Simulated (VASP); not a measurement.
Calculation: r2SCAN meta-GGA, VASP's PBE PAW potentials (set 64) (plane waves; VASP).

Input for VASP

### INCAR
```
# general
SYSTEM  = VCu3S4
PREC    = Accurate
ENCUT   = 400
LREAL   = .FALSE.
LASPH   = .TRUE.   # aspherical one-centre terms

# electronic loop
EDIFF   = 1E-6
NELM    = 100
ALGO    = Normal   # blocked Davidson
LMAXMIX = 4
LMIXTAU = .TRUE.

# smearing
ISMEAR  = 0
SIGMA   = 0.05   # width (eV)

# functional
METAGGA = R2SCAN

# spin
ISPIN   = 2   # spin-polarised
MAGMOM  = ...

# ions
IBRION  = 2   # conjugate gradients
NSW     = 60   # most ionic steps
ISIF    = 3   # ions, shape and volume
EDIFFG  = -0.02   # ionic stop

# output
LWAVE   = .FALSE.
LCHARG  = .FALSE.
LORBIT  = 10
```

### KPOINTS
```
Regular mesh
0
gamma
 4 4 4
```

POSCAR:
```
VCu3S4
1
    5.3054687080     0.0000000000     0.0000000000
   -0.0000000000     5.3054687080     0.0000000000
   -0.0000000000    -0.0000000000     5.3054687080
V Cu S
1 3 4
Direct
  0.0000000000   1.0000000000   0.0000000000
  0.5000000000   1.0000000000   0.0000000000
  0.0000000000   1.0000000000   0.5000000000
  0.0000000000   0.5000000000   0.0000000000
  0.2395618142   0.2395618142   0.2395618142
  0.2395618142   0.7604381858   0.7604381858
  0.7604381858   0.2395618142   0.7604381858
  0.7604381858   0.7604381858   0.2395618142
```

POTCAR, in this order: V_sv Cu S (PBE.64 set). Program: vasp_std.

Energy and stress use the plane-wave basis of the starting cell. The calculation started spin-polarised, and other spin orders were not tried in this run.

### Question
Predict the energy per atom (σ→0), cell moment, volume per atom, band gap (on the k-mesh).

### Answer

| Item | Value |
|---|---|
| energy per atom (σ→0) | -10.551 eV/atom |
| cell moment | 0.00 μB |
| band gap (on the k-mesh) | 1.20 eV |
| volume per atom | 19.31 Å³/atom |

### OSZICAR
```
...
DAV:   4    -0.844094188038E+02    0.94653E-03   -0.58705E-03  2650   0.137E+00    0.196E-01
DAV:   5    -0.844092114075E+02    0.20740E-03   -0.97823E-04  2518   0.326E-01    0.940E-02
DAV:   6    -0.844091529850E+02    0.58423E-04   -0.60860E-05  2804   0.148E-01    0.510E-02
DAV:   7    -0.844091164811E+02    0.36504E-04   -0.82201E-05  2384   0.774E-02    0.115E-02
DAV:   8    -0.844091311037E+02   -0.14623E-04   -0.36587E-05  2352   0.663E-02    0.122E-02
DAV:   9    -0.844091357529E+02   -0.46493E-05   -0.12356E-06  1010   0.947E-03    0.973E-03
DAV:  10    -0.844091366727E+02   -0.91978E-06   -0.93816E-07   920   0.722E-03
   6 F= -.84409137E+02 E0= -.84409137E+02  d E =-.110314E-01  mag=    -0.0000
```

The compound is VCu3S4 in the sg215 structure. This run relaxes it and ends non-magnetic, with no moment on any site. Symmetry was kept, so distortions that lower it aren't found. The start is the result of an earlier pass.
